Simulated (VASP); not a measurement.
These are AM05 GGA, VASP's PBE PAW potentials (set 64) (plane waves; VASP 6.6.1) values and carry that method's errors.

The input files of a VASP run:

INCAR:
```
SYSTEM=TiN
PREC=Accurate; ENCUT=520; LREAL=.False.
LASPH=.True.
EDIFF=1E-7; NELM=100; ALGO=Normal
LMAXMIX=4
ISMEAR=1; SIGMA=0.1
GGA=AM
ISIF=2
LWAVE=.False.; LCHARG=.False.
```

File POSCAR:
```
TiN
1
    0.0000000000     2.1420747972     2.1420747972
    2.1420747972     0.0000000000     2.1420747972
    2.1420747972     2.1420747972     0.0000000000
Ti N
1 1
Direct
  0.0000000000   0.0000000000   0.0000000000
  0.5000000000   0.5000000000   0.5000000000
```

### KPOINTS
```
Automatic mesh
0
Gamma
15 15 15
0 0 0
```

POTCAR, in this order: Ti_sv N (PBE.64 set). Program: vasp_std.

Output of the run:

### OSZICAR
```
       N       E                     dE             d eps       ncg     rms          rms(c)
DAV:   1     0.141575459895E+03    0.14158E+03   -0.88799E+03  2880   0.166E+03
DAV:   2    -0.122546873120E+02   -0.15383E+03   -0.14777E+03  3088   0.416E+02
DAV:   3    -0.245739527614E+02   -0.12319E+02   -0.11977E+02  3500   0.116E+02
DAV:   4    -0.251769987174E+02   -0.60305E+00   -0.59989E+00  4088   0.244E+01
DAV:   5    -0.251907226900E+02   -0.13724E-01   -0.13722E-01  3660   0.326E+00    0.178E+01
DAV:   6    -0.205945236300E+02    0.45962E+01   -0.30592E+01  3520   0.700E+01    0.662E+00
DAV:   7    -0.202813110610E+02    0.31321E+00   -0.33808E+00  3476   0.230E+01    0.460E+00
DAV:   8    -0.203816405518E+02   -0.10033E+00   -0.14623E+00  3152   0.171E+01    0.444E+00
DAV:   9    -0.202359655018E+02    0.14568E+00   -0.44092E-01  3132   0.994E+00    0.867E-01
DAV:  10    -0.202367141085E+02   -0.74861E-03   -0.86158E-02  3164   0.416E+00    0.756E-01
DAV:  11    -0.202335712538E+02    0.31429E-02   -0.12985E-02  3144   0.159E+00    0.129E-01
DAV:  12    -0.202335045636E+02    0.66690E-04   -0.12996E-03  4372   0.528E-01    0.502E-02
DAV:  13    -0.202334925018E+02    0.12062E-04   -0.16201E-04  3796   0.192E-01    0.135E-02
DAV:  14    -0.202334919591E+02    0.54268E-06   -0.80863E-06  3344   0.292E-02    0.236E-03
DAV:  15    -0.202334921914E+02   -0.23225E-06   -0.61426E-07  3484   0.111E-02    0.129E-03
DAV:  16    -0.202334921353E+02    0.56061E-07   -0.70223E-08  1688   0.322E-03
   1 F= -.20233492E+02 E0= -.20233613E+02  d E =0.362662E-03
```

OUTCAR:
```
------------------------ aborting loop because EDIFF is reached ----------------------------------------
  FORCE on cell =-STRESS in cart. coord.  units (eV):
  Direction    XX          YY          ZZ          XY          YZ          ZX
  --------------------------------------------------------------------------------------
  Total       -1.8800751     -1.8800751     -1.8800751     -0.0000000      0.0000000      0.0000000
  in kB     -153.2328552   -153.2328552   -153.2328552     -0.0000000      0.0000000      0.0000000
  external PRESSURE =    -153.2328552 kB  Pullay stress =       0.0000000 kB
  volume of cell :       19.66
      direct lattice vectors                 reciprocal lattice vectors
     0.000000000  2.142074797  2.142074797    -0.233418553  0.233418553  0.233418553
     2.142074797  0.000000000  2.142074797     0.233418553 -0.233418553  0.233418553
     2.142074797  2.142074797  0.000000000     0.233418553  0.233418553 -0.233418553
 POSITION                                       TOTAL-FORCE (eV/Angst)
 -----------------------------------------------------------------------------------
      0.00000      0.00000      0.00000         0.000000     -0.000000     -0.000000
      2.14207      2.14207      2.14207        -0.000000      0.000000      0.000000
 -----------------------------------------------------------------------------------
    total drift:                                0.000000     -0.000000     -0.000000
  FREE ENERGIE OF THE ION-ELECTRON SYSTEM (eV)
  ---------------------------------------------------
  free  energy   TOTEN  =       -20.2334921353 eV

  energy  without entropy=      -20.2338547972  energy(sigma->0) =      -20.23361302
```
(Selected blocks of OUTCAR.)

The compound is TiN in the rock salt structure. This cell is one point of a volume scan, at 1.06 of the reference volume. The electron count is odd and the run is not spin-polarised, which forces a metal.
